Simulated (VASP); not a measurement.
# KBe18 in VASP: a series of runs

The runs below take KBe18 through single point, with LDA.

Everything below comes from runs of VASP 6.6.1. Logs are shortened: lines on timing, memory, paths and dates and some standing lists are left out, and cuts for length are marked.

### 1 The cell of the first run

The cell holds a slab with vacuum, 19 atoms: a = 4.580 Å, b = 6.870 Å, c = 15.588 Å, α = 90.00°, β = 90.00°, γ = 60.00°.

### 2 Single point, LDA

The input, INCAR:

```
PREC = Accurate
ENCUT = 520
EDIFF = 1E-6
ISMEAR = -1
SIGMA = 0.05
LREAL = Auto
LASPH = True
NELM = 80
ALGO = Normal
ISIF = 2
LWAVE = False
LCHARG = True
LELF = True
LVHAR = True
NBANDS = 38
```

The input, KPOINTS:

```
regular mesh
0
Gamma
  4 3 1
```

The input, POSCAR:

```
KBe18
1.0
    4.5800000000      0.0000000000      0.0000000000
    3.4350000000      5.9495950000      0.0000000000
    0.0000000000      0.0000000000     15.5884300000
Be K
18 1
Direct
    0.0000000000      0.0000000000      0.0641500780
    0.5000000000      0.0000000000      0.0641500780
    0.0000000420      0.3333332773      0.0641500780
    0.5000000420      0.3333332773      0.0641500780
   -0.0000000420      0.6666667227      0.0641500780
    0.4999999580      0.6666667227      0.0641500780
   -0.1670460103      0.2237291782      0.1802096812
    0.3298951785      0.2260180735      0.1798268331
   -0.1700914622      0.5562212218      0.1780760474
    0.3347428297      0.5573792838      0.1781788160
   -0.1713512554      0.8952325326      0.1783187916
    0.3326504906      0.8903303502      0.1796825594
   -0.0008258815     -0.0011809207      0.2949222597
    0.4987780682      0.0010994026      0.2949771722
   -0.0024509933      0.3358196650      0.2950995706
    0.4978431039      0.3344257886      0.2952999757
   -0.0021291569      0.6676051059      0.2863148502
    0.4990074923      0.6665428487      0.2944953405
   -0.0084796631      0.6689562903      0.4633283147
```

Potentials or basis: VASP PAW LDA potentials, release 64 (Be, K_sv).

Command:

```
$ cat potpaw_LDA.64/Be/POTCAR potpaw_LDA.64/K_sv/POTCAR > POTCAR
$ mpirun -np 1 vasp_std > vasp.out
```

OUTCAR:

```text
PREC = Accurate
   ENCUT = 520
   EDIFF = 1E-6
   ISMEAR = -1
   LREAL = Auto
   LASPH = True
   NELM = 80
   ISIF = 2

 ion  position               nearest neighbor table
   1  0.000  0.000  0.064-  11 2.21  12 2.23   7 2.25   5 2.29   3 2.29   6 2.29   4 2.29   2 2.29
                             2 2.29
   2  0.500  0.000  0.064-  11 2.21  12 2.23   8 2.25   6 2.29   4 2.29   3 2.29   5 2.29   1 2.29
                             1 2.29
   3  0.000  0.333  0.064-   9 2.22   8 2.23   7 2.24   1 2.29   2 2.29   4 2.29   4 2.29   6 2.29
                             5 2.29
   4  0.500  0.333  0.064-  10 2.22   8 2.23   7 2.24   2 2.29   1 2.29   3 2.29   3 2.29   5 2.29
                             6 2.29
   5  1.000  0.667  0.064-  10 2.22   9 2.22  11 2.24   1 2.29   2 2.29   6 2.29   6 2.29   4 2.29
                             3 2.29
   6  0.500  0.667  0.064-  10 2.21   9 2.21  12 2.24   2 2.29   1 2.29   5 2.29   5 2.29   3 2.29
                             4 2.29
   7  0.833  0.224  0.180-  15 2.22  16 2.23  13 2.23   3 2.24   4 2.24   1 2.25  11 2.27   9 2.28
                             8 2.28  10 2.29  12 2.29   8 2.30
   8  0.330  0.226  0.180-  16 2.23   3 2.23  15 2.23   4 2.23  14 2.24   2 2.25  11 2.28   9 2.28
                             7 2.28  10 2.29   7 2.30  12 2.30
   9  0.830  0.556  0.178-  17 2.15   6 2.21   3 2.22   5 2.22  18 2.24  15 2.25  10 2.26   7 2.28
                             8 2.28  12 2.29  10 2.32  11 2.33
  10  0.335  0.557  0.178-  17 2.15   6 2.21   5 2.22   4 2.22  18 2.23  16 2.26   9 2.26  12 2.28
                             7 2.29   8 2.29   9 2.32  11 2.32
  11  0.829  0.895  0.178-  17 2.16   1 2.21   2 2.21  13 2.23   5 2.24  14 2.24   7 2.27   8 2.28
                            12 2.29  12 2.29  10 2.32   9 2.33
  12  0.333  0.890  0.180-  14 2.23  18 2.23   2 2.23  13 2.23   1 2.23   6 2.24  10 2.28   9 2.29
                            11 2.29   7 2.29  11 2.29   8 2.30
  13  0.999  0.999  0.295-  11 2.23  12 2.23   7 2.23  17 2.28  14 2.28  18 2.29  14 2.30  16 2.30
                            15 2.31
  14  0.499  0.001  0.295-  12 2.23   8 2.24  11 2.24  13 2.28  16 2.29  17 2.29  13 2.30  15 2.30
                            18 2.30
  15  0.998  0.336  0.295-   7 2.22   8 2.23   9 2.25  18 2.28  17 2.28  16 2.29  16 2.29  14 2.30
                            13 2.31
  16  0.498  0.334  0.295-   8 2.23   7 2.23  10 2.26  18 2.28  15 2.29  14 2.29  15 2.29  17 2.29
                            13 2.30
  17  0.998  0.668  0.286-   9 2.15  10 2.15  11 2.16  13 2.28  15 2.28  18 2.29  14 2.29  16 2.29
                            18 2.30  19 2.76
  18  0.499  0.667  0.294-  12 2.23  10 2.23   9 2.24  15 2.28  16 2.28  13 2.29  17 2.29  17 2.30
                            14 2.30
  19  0.992  0.669  0.463-  17 2.76

  LATTYP: Found a simple monoclinic cell.
 ALAT       =     4.5800000000
 B/A-ratio  =     3.4035873362
 C/A-ratio  =     1.3228757576
 COS(beta)  =    -0.1889822219

  Lattice vectors:

 A1 = (   4.5800000000,   0.0000000000,   0.0000000000)
 A2 = (   0.0000000000,   0.0000000000, -15.5884300000)
 A3 = (  -1.1450000000,   5.9495950000,   0.0000000000)

Analysis of symmetry for initial positions (statically):
=====================================================================
 Subroutine PRICEL returns:
 Original cell was already a primitive cell.

 Routine SETGRP: Setting up the symmetry group for a
 simple monoclinic supercell.

 Subroutine GETGRP returns: Found  1 space group operations
 (whereof  1 operations were pure point group operations)
 out of a pool of  4 trial point group operations.

The static configuration has the point symmetry C_1 .

Analysis of symmetry for dynamics (positions and initial velocities):
=====================================================================
 Subroutine PRICEL returns:
 Original cell was already a primitive cell.

 Routine SETGRP: Setting up the symmetry group for a
 simple monoclinic supercell.

 Subroutine GETGRP returns: Found  1 space group operations
 (whereof  1 operations were pure point group operations)
 out of a pool of  4 trial point group operations.

The dynamic configuration has the point symmetry C_1 .

 Subroutine INISYM returns: Found  1 space group operations
 (whereof  1 operations are pure point group operations),
 and found     1 'primitive' translations

----------------------------------------------------------------------------------------

                                     Primitive cell

  volume of cell :     424.7714

  direct lattice vectors                    reciprocal lattice vectors
     4.580000000  0.000000000  0.000000000     0.218340611 -0.126059001  0.000000000
     3.435000000  5.949595000  0.000000000     0.000000000  0.168078668  0.000000000
     0.000000000  0.000000000 15.588430000     0.000000000  0.000000000  0.064150142

  length of vectors
     4.580000000  6.870000412 15.588430000     0.252118016  0.168078668  0.064150142

  position of ions in fractional coordinates (direct lattice)
     0.000000000  0.000000000  0.064150078
     0.500000000  0.000000000  0.064150078
     0.000000042  0.333333277  0.064150078
     0.500000042  0.333333277  0.064150078
     0.999999958  0.666666723  0.064150078
     0.499999958  0.666666723  0.064150078
[... 11 lines left out ...]
     0.499007492  0.666542849  0.294495340
     0.991520337  0.668956290  0.463328315

  ion indices of the primitive-cell ions
   primitive index   ion index
                 1           1
                 2           2
                 3           3
                 4           4
                 5           5
                 6           6
[... 11 lines left out ...]
                18          18
                19          19

----------------------------------------------------------------------------------------

 KPOINTS: regular mesh

Automatic generation of k-mesh.
 Grid dimensions read from file:
 generate k-points for:    4    3    1

 Generating k-lattice:

  Cartesian coordinates                     Fractional coordinates (reciprocal lattice)
     0.054585153 -0.031514750  0.000000000     0.250000000  0.000000000  0.000000000
     0.000000000  0.056026223  0.000000000     0.000000000  0.333333333  0.000000000
     0.000000000  0.000000000  0.064150142     0.000000000  0.000000000  1.000000000

  Length of vectors
     0.063029504  0.056026223  0.064150142

  Shift w.r.t. Gamma in fractional coordinates (k-lattice)
     0.000000000  0.000000000  0.000000000

 Subroutine IBZKPT returns following result:
 ===========================================

 Found      7 irreducible k-points:

 Following reciprocal coordinates:
            Coordinates               Weight
  0.000000  0.000000  0.000000      1.000000
  0.250000  0.000000  0.000000      2.000000
  0.500000  0.000000  0.000000      1.000000
  0.000000  0.333333  0.000000      2.000000
  0.250000  0.333333  0.000000      2.000000
  0.500000  0.333333  0.000000      2.000000
 -0.250000  0.333333  0.000000      2.000000
   k-points           NKPTS =      7   k-points in BZ     NKDIM =      7   number of bands    NBANDS=     38
   number of dos      NEDOS =    301   number of ions     NIONS =     19
   total plane-waves  NPLWV = 233280
   dimension x,y,z NGX =    36 NGY =   54 NGZ =  120
   dimension x,y,z NGXF=    72 NGYF=  108 NGZF=  240
   ions per type =              18   1
   NGX,Y,Z   is equivalent  to a cutoff of  13.07, 13.07, 12.80 a.u.
   NGXF,Y,Z  is equivalent  to a cutoff of  26.13, 26.13, 25.60 a.u.
 SYSTEM =  unknown system
   PREC   = accura    normal or accurate (medium, high low for compatibility)
   ISTART =      0    job   : 0-new  1-cont  2-samecut
   ICHARG =      2    charge: 1-file 2-atom 10-const
   ISPIN  =      1    spin polarized calculation?
   LNONCOLLINEAR =      F non collinear calculations
   LSORBIT =      F    spin-orbit coupling
   LASPH  =      T    aspherical Exc in radial PAW
   ENCUT  =  520.0 eV  38.22 Ry    6.18 a.u.   8.52 12.77 28.98*2*pi/ulx,y,z
   NELM   =     80;   NELMIN=  2; NELMDL= -5     # of ELM steps
   EDIFF  = 0.1E-05   stopping-criterion for ELM
   LREAL  =      T    real-space projection
   EDIFFG = 0.1E-04   stopping-criterion for IOM
   NSW    =      0    number of steps for IOM
   IBRION =     -1    ionic relax: 0-MD 1-quasi-New 2-CG
   NFREE  =      0    steps in history (QN), initial steepest desc. (CG)
   ISIF   =      2    stress and relaxation
   ISYM   =      2    0-nonsym 1-usesym 2-fastsym
   POTIM  = 0.5000    time-step for ionic-motion
   TEBEG  =    0.0;   TEEND  =   0.0 temperature during run
   PSTRESS=    0.0 pullay stress
   NELECT =      45.0000    total number of electrons
   NUPDOWN=      -1.0000    fix difference up-down
   EMIN   =  10.00;   EMAX   =-10.00  energy-range for DOS
   EFERMI =   0.00;   METHOD = LEGACY
   ISMEAR =    -1;   SIGMA  =   0.05  broadening in eV -4-tet -1-fermi 0-gaus
   EFERMI_NEDOS =   21; number of points for ismear=-14 and -15
   IALGO  =     38    algorithm
   IMIX   =      4    mixing-type and parameters
     AMIX     =   0.40;   BMIX     =  1.00
     AMIX_MAG =   1.60;   BMIX_MAG =  1.00
  volume/ion in A,a.u.               =      22.36       150.87
  Fermi-wavevector in a.u.,A,eV,Ry     =   0.774629  1.463837  8.164183  0.600051
  Thomas-Fermi vector in A             =   1.876726
   LORBIT       =      0    0 simple, 1 ext, 2 COOP (PROOUT), +10 PAW based schemes
   GGA     = CA    functional components
   LHFCALC =     F    Hartree Fock is set to
   AEXX    =    0.0000 exact exchange contribution
   IVDW    =     0    specifies the selected vdW correction
   LEPSILON=     F    determine dielectric tensor
   LRPA    =     F    only Hartree local field effects (RPA)
 non-spin polarized calculation
  energy-cutoff  :      520.00
  volume of cell :      424.77
 maximum number of plane-waves:     11487
 NGX is ok and might be reduce to    36
   NGX = 17   NGY = 25   NGZ = 57

 number of electron      45.0000000 magnetization

 Free energy of the ion-electron system (eV)
  ---------------------------------------------------
  ext. energy  EPLUGINS =         0.00000000
  ---------------------------------------------------
  free energy    TOTEN  =       -71.02256036 eV

  energy without entropy =      -70.97478699  energy(sigma->0) =      -70.99867367

 E-fermi :   0.2556     XC(G=0):  -5.6038

 val. band max:        0.2321331356   @ k =   0.2500   0.0000   0.0000
 cond. band min:       0.2767735930   @ k =   0.5000   0.0000   0.0000
 fundamental gap:      0.0446404574
 Fermi energy:         0.2555549101

 k-point     1 :       0.0000    0.0000    0.0000
  band No.  band energies     occupation
      1     -31.3848      2.00000
      2     -15.1485      2.00000
      3     -15.1002      2.00000
      4     -15.0957      2.00000
      5      -9.2192      2.00000
      6      -7.0252      2.00000
[... 26 lines left out ...]
     33       4.1866      0.00000
     34       4.2828      0.00000

 k-point     2 :       0.2500    0.0000    0.0000
  band No.  band energies     occupation
      1     -31.3839      2.00000
      2     -15.1454      2.00000
      3     -15.1241      2.00000
      4     -15.0944      2.00000
      5      -8.7817      2.00000
      6      -6.8376      2.00000
[... 26 lines left out ...]
     33       3.9814      0.00000
     34       4.0669      0.00000
[... 146 lines left out ...]
     33       4.3108      0.00000
     34       4.4533      0.00000

 k-point     7 :      -0.2500    0.3333    0.0000
  band No.  band energies     occupation
      1     -31.3838      2.00000
      2     -15.1453      2.00000
      3     -15.1242      2.00000
      4     -15.0954      2.00000
      5      -8.1791      2.00000
      6      -8.0435      2.00000
[... 26 lines left out ...]
     33       4.0481      0.00000
     34       4.2903      0.00000
 [bands above 34 left out]

------------------------ aborting loop because EDIFF is reached ----------------------------------------

  FORCE on cell =-STRESS in cart. coord.  units (eV):
  Direction    XX          YY          ZZ          XY          YZ          ZX
  --------------------------------------------------------------------------------------
  -------------------------------------------------------------------------------------
  Total      -15.5073671    -18.3737428     -0.3047284      1.2553198     -0.0537581      0.0153515
  in kB      -58.4915850    -69.3031469     -1.1493924      4.7348878     -0.2027681      0.0579035
  external PRESSURE =     -42.9813748 kB  Pullay stress =       0.0000000 kB

 VOLUME and BASIS-vectors are now :
 -----------------------------------------------------------------------------
  energy-cutoff  :      520.00
  volume of cell :      424.77
      direct lattice vectors                 reciprocal lattice vectors
     4.580000000  0.000000000  0.000000000     0.218340611 -0.126059001  0.000000000
     3.435000000  5.949595000  0.000000000     0.000000000  0.168078668  0.000000000
     0.000000000  0.000000000 15.588430000     0.000000000  0.000000000  0.064150142

 POSITION                                       TOTAL-FORCE (eV/Angst)
 -----------------------------------------------------------------------------------
      0.00000      0.00000      1.00000         0.030098      0.030279      0.001144
      2.29000      0.00000      1.00000        -0.042091      0.053505     -0.004223
      1.14500      1.98320      1.00000        -0.014726     -0.021049      0.002739
      3.43500      1.98320      1.00000        -0.000217     -0.033065      0.020970
      6.87000      3.96640      1.00000        -0.019550      0.020494     -0.036926
      4.58000      3.96640      1.00000         0.003944      0.038133     -0.030686
[... 11 lines left out ...]
      4.57503      3.96566      4.59072         0.003734      0.008277      0.017485
      6.83903      3.98002      7.22256        -0.000419      0.001357      0.017211
 -----------------------------------------------------------------------------------
    total drift:                               -0.002035      0.002560      0.003205

  FREE ENERGIE OF THE ION-ELECTRON SYSTEM (eV)
  ---------------------------------------------------
  free  energy   TOTEN  =       -71.0225603591 eV

  energy  without entropy=      -70.9747869852  energy(sigma->0) =      -70.99867367
```

Run time: 7.4 min. Hardware: 1 thread of Intel Xeon 8259CL, shared host; peak memory 0.4 GiB.

What came out:

| Quantity | Value |
| --- | --- |
| Free energy | -71.0226 eV |
| Largest force | 0.068 eV/Å |
| Band gap on the k mesh | zero (an odd number of electrons rules out a gap without spin polarisation) |

Forces on the atoms (eV/Å):
```
Be   0.030  0.030  0.001
Be  -0.042  0.054 -0.004
Be  -0.015 -0.021  0.003
Be   0.000 -0.033  0.021
Be  -0.020  0.020 -0.037
Be   0.004  0.038 -0.031
Be   0.023 -0.020 -0.005
Be   0.004 -0.029  0.001
Be  -0.003 -0.027 -0.010
Be   0.026 -0.017 -0.005
Be   0.023 -0.029 -0.013
Be   0.006 -0.025  0.010
Be  -0.003  0.016  0.013
Be  -0.010  0.009  0.008
Be  -0.004  0.006  0.012
Be  -0.010  0.010  0.011
Be  -0.013  0.008 -0.011
Be   0.004  0.008  0.017
K    0.000  0.001  0.017
```

Caveat: the k points lie up to 0.38 Å⁻¹ apart, too coarse for converged energies and pressures of a metal; there is no dipole correction, which matters where the two faces differ.

### 3 Single point, LDA

The input, INCAR:

```
SYSTEM = KBe18
  ALGO = Normal
  EDIFF = 1E-7
  ENCUT = 520
  GGA = CA
  ISIF = 2
  ISMEAR = -1
  LASPH = .TRUE.
  LCHARG = .TRUE.
  LELF = .TRUE.
  LREAL = Auto
  LVHAR = .TRUE.
  LWAVE = .FALSE.
  NBANDS = 38
  NELM = 100
  PREC = Accurate
  SIGMA = 0.05
```

The input, KPOINTS:

```
k-points
0
G
  4 3 1
  0 0 0
```

The input, POSCAR:

```
KBe18
1.0
    4.5800000000      0.0000000000      0.0000000000
    3.4350000000      5.9495950000      0.0000000000
    0.0000000000      0.0000000000     15.5884300000
Be K
18 1
Direct
    0.0000000000      0.0000000000      0.0641500780
    0.5000000000      0.0000000000      0.0641500780
    0.0000000420      0.3333332773      0.0641500780
    0.5000000420      0.3333332773      0.0641500780
   -0.0000000420      0.6666667227      0.0641500780
    0.4999999580      0.6666667227      0.0641500780
   -0.1655937047      0.2233726834      0.1798922021
    0.3322844341      0.2238303616      0.1800308306
   -0.1673526031      0.5545513602      0.1779996446
    0.3356195292      0.5563899728      0.1780694400
   -0.1691843741      0.8929893547      0.1783167388
    0.3349720348      0.8895813917      0.1793174168
   -0.0005432139     -0.0004401980      0.2934550817
    0.5000106397     -0.0000450451      0.2956023153
   -0.0015440391      0.3352278600      0.2959185755
    0.4984850286      0.3343442705      0.2948781885
   -0.0027110956      0.6665344448      0.2871208967
    0.5014807992      0.6661283667      0.2932060509
    0.0975945706      0.6929327122      0.4634969654
```

Potentials or basis: VASP PAW LDA potentials, release 64 (Be, K_sv).

Command:

```
$ cat potpaw_LDA.64/Be/POTCAR potpaw_LDA.64/K_sv/POTCAR > POTCAR
$ mpirun -np 1 vasp_std > vasp.out
```

Wall time 8.8 min (1 thread of Intel Xeon 8259CL, shared host); peak memory 0.4 GiB.

Results (log left out):

- Free energy: -71.0200 eV
- Largest force: 0.048 eV/Å
- Band gap on the k mesh: zero (an odd number of electrons rules out a gap without spin polarisation)

Forces in eV/Å, atoms in the order of the input:
```
Be   0.021  0.014 -0.023
Be  -0.011  0.045  0.012
Be   0.000 -0.040  0.023
Be   0.004 -0.041 -0.002
Be   0.001  0.014 -0.043
Be  -0.002  0.007 -0.033
Be   0.004  0.001  0.000
Be  -0.006 -0.002  0.002
Be  -0.004 -0.006 -0.003
Be   0.002  0.009  0.002
Be  -0.002  0.004  0.002
Be   0.004 -0.006  0.001
Be   0.000  0.002  0.007
Be   0.000  0.002  0.009
Be  -0.001  0.003  0.009
Be   0.002 -0.005  0.009
Be  -0.008 -0.002  0.006
Be   0.005 -0.002  0.008
K   -0.010  0.002  0.013
```

Levels at points of the mesh, in eV from the Fermi level:
| k point | band 21 | band 22 | band 23 | band 24 | band 25 | band 26 |
| --- | --- | --- | --- | --- | --- | --- |
| (0.00, 0.00, 0.00) | -0.95 | -0.13 | -0.12 | 0.49 | 1.75 | 1.76 |
| (0.50, 0.00, 0.00) | 0.02 | 0.07 | 0.12 | 0.18 | 1.08 | 1.12 |

Caveat: the k points lie up to 0.38 Å⁻¹ apart, too coarse for converged energies and pressures of a metal; there is no dipole correction, which matters where the two faces differ.

The gap in the log of VASP goes by the Fermi energy; the results here count the filled bands.